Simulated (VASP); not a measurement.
A cell of SiC (zinc blende) near equilibrium:

```
CSi
1.0
    0.00000     2.18000     2.18000
    2.18000     0.00000     2.18000
    2.18000     2.18000     0.00000
Si C
1 1
Direct
  0.00000   0.00000   0.00000
  0.25000   0.25000   0.25000
```

All values below come from PBEsol GGA, VASP's PBE PAW potentials (set 64) (plane waves; VASP 6.6.1).

```
run               ΔE (meV/atom)     σxx    σyy     σzz  largest shear component, with its sign (GPa)  gap (eV)
----------------  -------------  ------  -----  ------  --------------------------------------------  --------
as it is                    0.0   -0.26  -0.26   -0.26                                          0.00      1.24
after one change           50.8  -18.16  -9.17  -18.16                                          0.00      0.92
```
Stress is in GPa, positive when the cell is compressed; gaps are those on the k-mesh, and 0.00 means metallic.

**Question.** Which change was made?
A) biaxial strain of +4.0 % in the xz plane
B) isotropic strain of +4.0 %
C) uniaxial strain of +1.5 % along z
D) isotropic strain of -2.0 %

**Answer.** A, biaxial strain of +4.0 % in the xz plane

The compound is SiC in the zinc blende structure. The cell was not relaxed at this level.
